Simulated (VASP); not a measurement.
Calculation: PBE GGA with D3 dispersion (zero damping), VASP's PBE PAW potentials (set 64) (plane waves; VASP).

The input files of a VASP run:

**KPOINTS**
```
k-points along high-symmetry lines
15
Line-mode
Reciprocal
  0.000000   0.000000   0.000000 ! GAMMA
  0.000000   0.500000   0.000000 ! X

  0.000000   0.500000   0.000000 ! X
  0.500000   0.500000   0.000000 ! M

  0.500000   0.500000   0.000000 ! M
  0.000000   0.000000   0.000000 ! GAMMA

  0.000000   0.000000   0.000000 ! GAMMA
  0.500000   0.500000   0.500000 ! R

  0.500000   0.500000   0.500000 ! R
  0.000000   0.500000   0.000000 ! X

  0.500000   0.500000   0.500000 ! R
  0.500000   0.500000   0.000000 ! M
```

File POSCAR:
```
Cr
1
    2.8299630453    -0.0000000000     0.0000000000
    0.0000000000     2.8299630453     0.0000000000
   -0.0000000000    -0.0000000000     2.8299630453
Cr
2
Direct
  0.0000000000   0.0000000000   0.0000000000
  0.5000000000   0.5000000000   0.5000000000
```

INCAR:
```
! general
SYSTEM   =  Cr
PREC     =  Accurate
ENCUT    =  520
LREAL    =  .FALSE.
LASPH    =  .TRUE.
ICHARG   =  11

! electronic loop
EDIFF    =  1E-7
NELM     =  100
ALGO     =  Normal
LMAXMIX  =  4

! smearing
ISMEAR   =  0
SIGMA    =  0.05

! functional
GGA      =  PE
IVDW     =  11

! spin
ISPIN    =  2
MAGMOM   =  0.9 -0.9

! output
LWAVE    =  .FALSE.
LCHARG   =  .FALSE.
LORBIT   =  11
```

POTCAR, in this order: Cr_pv (PBE.64 set). Program: vasp_std. Read from the step before: CHGCAR.

What VASP printed:

### OSZICAR
```
       N       E                     dE             d eps       ncg     rms          rms(c)
DAV:   1     0.229560542285E+03    0.22956E+03   -0.14844E+04  5768   0.189E+03
DAV:   2    -0.117647561569E+02   -0.24133E+03   -0.23930E+03  6272   0.498E+02
DAV:   3    -0.190694774556E+02   -0.73047E+01   -0.72326E+01  7312   0.993E+01
DAV:   4    -0.191931291597E+02   -0.12365E+00   -0.12277E+00  7352   0.121E+01
DAV:   5    -0.191964212658E+02   -0.32921E-02   -0.32920E-02  8176   0.147E+00
DAV:   6    -0.191964952481E+02   -0.73982E-04   -0.73983E-04  7496   0.168E-01
DAV:   7    -0.191964963321E+02   -0.10840E-05   -0.10831E-05  7072   0.160E-02
DAV:   8    -0.191964963463E+02   -0.14240E-07   -0.15091E-07  4224   0.175E-03
   1 F= -.20051290E+02 E0= -.20050266E+02  d E =-.204797E-02  mag=    -0.0000
```

**OUTCAR**
```



 magnetization (x)

# of ion       s       p       d       tot
------------------------------------------
    1        0.007   0.013   0.713   0.732
    2       -0.007  -0.013  -0.713  -0.732
--------------------------------------------------
tot          0.000   0.000   0.000   0.000
```
(Selected blocks of OUTCAR.)

### OUTCAR
```
 val. band max:       11.3164357850   @ k =   0.0000   0.4643   0.0000

 cond. band min:      11.3681829766   @ k =   0.5000   0.5000   0.1429



 spin component 1

 k-point     1 :       0.0000    0.0000    0.0000
  band No.  band energies     occupation
      1     -32.2664      1.00000
      2     -32.2664      1.00000
      3     -32.2664      1.00000
      4     -31.1732      1.00000
      5     -31.1732      1.00000
      6     -31.1732      1.00000
      7       3.3280      1.00000
      8       6.8305      1.00000
      9       6.8305      1.00000
     10      10.3053      1.00000
     11      10.3053      1.00000
     12      10.3053      1.00000
     13      12.4824      0.00000
     14      12.4824      0.00000
     15      13.8782      0.00000
     16      13.8782      0.00000

 k-point     2 :       0.0000    0.0357    0.0000
  band No.  band energies     occupation
      1     -32.2675      1.00000
      2     -32.2650      1.00000
      3     -32.2650      1.00000
      4     -31.1769      1.00000
      5     -31.1743      1.00000
      6     -31.1743      1.00000
      7       3.3567      1.00000
      8       6.8453      1.00000
      9       6.8475      1.00000
     10      10.3034      1.00000
     11      10.3034      1.00000
     12      10.3147      1.00000
     13      12.4618      0.00000
     14      12.4903      0.00000
     15      13.8392      0.00000
     16      13.8392      0.00000

 k-point     3 :       0.0000    0.0714    0.0000
  band No.  band energies     occupation
      1     -32.2704      1.00000
      2     -32.2609      1.00000
      3     -32.2609      1.00000
      4     -31.1878      1.00000
      5     -31.1777      1.00000
      6     -31.1777      1.00000
      7       3.4425      1.00000
      8       6.8896      1.00000
      9       6.8976      1.00000
     10      10.2981      1.00000
     11      10.2981      1.00000
     12      10.3428      1.00000
...
```

The density is held fixed in this step, so its total energy and stress have no physical meaning. The site moments are summed over the k-points of the band path only, so they aren't those of the self-consistent state. The crystal is a metal: band 13 crosses the Fermi level along Γ–X, and the printed band edges are only the nearest levels below and above it, not the edges of a gap.

The compound is Cr in the bcc, AFM order structure. It was relaxed first, which changed the volume by -5 %.
